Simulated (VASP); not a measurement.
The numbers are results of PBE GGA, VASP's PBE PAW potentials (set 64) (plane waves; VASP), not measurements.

The input files of a VASP run:

File KPOINTS:
```
kpoints
0
Gamma
  4 4 4
```

POSCAR:
```
Eu
1
   -2.2040850000     2.2040850000     2.2040850000
    2.2040850000    -2.2040850000     2.2040850000
    2.2040850000     2.2040850000    -2.2040850000
Eu
1
Direct
  0.0000000000   0.0000000000   0.0000000000
```

**INCAR**
```
SYSTEM = Eu
PREC = Accurate
ENCUT = 300
EDIFF = 1E-6
NELM = 100
ALGO = Normal
LREAL = .FALSE.
LASPH = .TRUE.
ISMEAR = 0
SIGMA = 0.272
GGA = PE
LMAXMIX = 6
LWAVE = .FALSE.
LCHARG = .FALSE.
ISIF = 2
ISPIN = 2
LORBIT = 11
```

POTCAR, in this order: Eu (PBE.64 set). Program: vasp_std. The INCAR's line for the spin-polarised start is left out here.

The resulting files:

**OUTCAR**
```
 ion  position               nearest neighbor table
   1  0.000  0.000  0.000-
  LATTYP: Found a body centered cubic cell.
 ALAT       =     4.4081700000
 Subroutine PRICEL returns:
 Original cell was already a primitive cell.
 Subroutine GETGRP returns: Found 48 space group operations
The static configuration has the point symmetry O_h .
The dynamic configuration has the point symmetry O_h .
The overall configuration has the point symmetry O_h .
 Subroutine INISYM returns: Found 48 space group operations
 Subroutine IBZKPT returns following result:
 Found      8 irreducible k-points:

 Following reciprocal coordinates:
            Coordinates               Weight
  0.000000  0.000000  0.000000      1.000000
  0.250000  0.000000  0.000000     12.000000
  0.500000  0.000000  0.000000      6.000000
  0.250000  0.250000  0.000000     24.000000
  0.250000  0.250000  0.250000      2.000000
 -0.250000  0.250000  0.250000      6.000000
  0.500000  0.500000  0.250000     12.000000
  0.500000  0.500000  0.500000      1.000000
   k-points           NKPTS =      8   k-points in BZ     NKDIM =      8   number of bands    NBANDS=     16
...
```

**OSZICAR**
```
       N       E                     dE             d eps       ncg     rms          rms(c)
DAV:   1     0.860459987817E+02    0.86046E+02   -0.54375E+03   560   0.164E+03
DAV:   2     0.162662684233E+01   -0.84419E+02   -0.77010E+02   640   0.169E+02
DAV:   3    -0.815338710937E+01   -0.97800E+01   -0.96189E+01   696   0.644E+01
DAV:   4    -0.905314161542E+01   -0.89975E+00   -0.89856E+00   960   0.209E+01
DAV:   5    -0.908809878996E+01   -0.34957E-01   -0.34952E-01   752   0.313E+00    0.302E+01
DAV:   6    -0.124643258785E+02   -0.33762E+01   -0.31737E+00   624   0.131E+01    0.205E+01
DAV:   7    -0.114392611482E+02    0.10251E+01   -0.90865E-01   744   0.978E+00    0.959E+00
DAV:   8    -0.115013936067E+02   -0.62132E-01   -0.81656E-01   632   0.121E+01    0.564E+00
DAV:   9    -0.114220167368E+02    0.79377E-01   -0.20967E-01   664   0.625E+00    0.244E+00
DAV:  10    -0.114128750971E+02    0.91416E-02   -0.21007E-02   816   0.970E-01    0.114E+00
DAV:  11    -0.114104287931E+02    0.24463E-02   -0.43678E-03   800   0.696E-01    0.722E-01
DAV:  12    -0.114107021954E+02   -0.27340E-03   -0.20098E-03   776   0.482E-01    0.569E-01
DAV:  13    -0.114101313002E+02    0.57090E-03   -0.15868E-03   736   0.453E-01    0.712E-02
DAV:  14    -0.114101268545E+02    0.44457E-05   -0.12580E-04   912   0.470E-02    0.428E-02
DAV:  15    -0.114101265291E+02    0.32539E-06   -0.13573E-05   816   0.405E-02    0.339E-02
DAV:  16    -0.114101235716E+02    0.29575E-05   -0.41784E-06   688   0.222E-02    0.108E-02
DAV:  17    -0.114101235166E+02    0.54995E-07   -0.48008E-07   488   0.507E-03
   1 F= -.11410124E+02 E0= -.11368567E+02  d E =-.831121E-01  mag=     7.2728
```

### OUTCAR
```
------------------------ aborting loop because EDIFF is reached ----------------------------------------
  FORCE on cell =-STRESS in cart. coord.  units (eV):
  Direction    XX          YY          ZZ          XY          YZ          ZX
  --------------------------------------------------------------------------------------
  Total       -0.4705011     -0.4705011     -0.4705011      0.0000000      0.0000000     -0.0000000
  in kB      -17.6005491    -17.6005491    -17.6005491      0.0000000      0.0000000     -0.0000000
  external PRESSURE =     -17.6005491 kB  Pullay stress =       0.0000000 kB
  volume of cell :       42.83
      direct lattice vectors                 reciprocal lattice vectors
    -2.204085000  2.204085000  2.204085000     0.000000000  0.226851505  0.226851505
     2.204085000 -2.204085000  2.204085000     0.226851505  0.000000000  0.226851505
     2.204085000  2.204085000 -2.204085000     0.226851505  0.226851505  0.000000000
 POSITION                                       TOTAL-FORCE (eV/Angst)
 -----------------------------------------------------------------------------------
      0.00000      0.00000      0.00000         0.000000     -0.000000      0.000000
 -----------------------------------------------------------------------------------
    total drift:                                0.000000      0.000000     -0.000000
  FREE ENERGIE OF THE ION-ELECTRON SYSTEM (eV)
  ---------------------------------------------------
  free  energy   TOTEN  =       -11.4101235166 eV

  energy  without entropy=      -11.3270114442  energy(sigma->0) =      -11.36856748

 total charge

# of ion       s       p       d       f       tot
--------------------------------------------------
    1        2.086   5.690   0.291   6.624  14.690

 magnetization (x)

# of ion       s       p       d       f       tot
--------------------------------------------------
    1       -0.006  -0.083   0.131   6.621   6.664
```
(Selected blocks of OUTCAR.)

At this cut-off the stress carries a Pulay error, which pulls relaxed volumes low.  The run has a spin-polarised start, and its one-atom cell allows only ferromagnetic order; europium's magnetic ground state is a spin spiral, which this cell can't hold.

The structure comes from a computed database's Eu entry; how it stands against other phases isn't given here. The cell was not relaxed at this level. The k-mesh is coarse (spacing up to 0.50 per Å, 2π included), so the numbers may not be converged in it. The run is one of a series of settings (KPOINTS 4×4×4 Γ-centred mesh against the base run), some of them coarse on purpose.
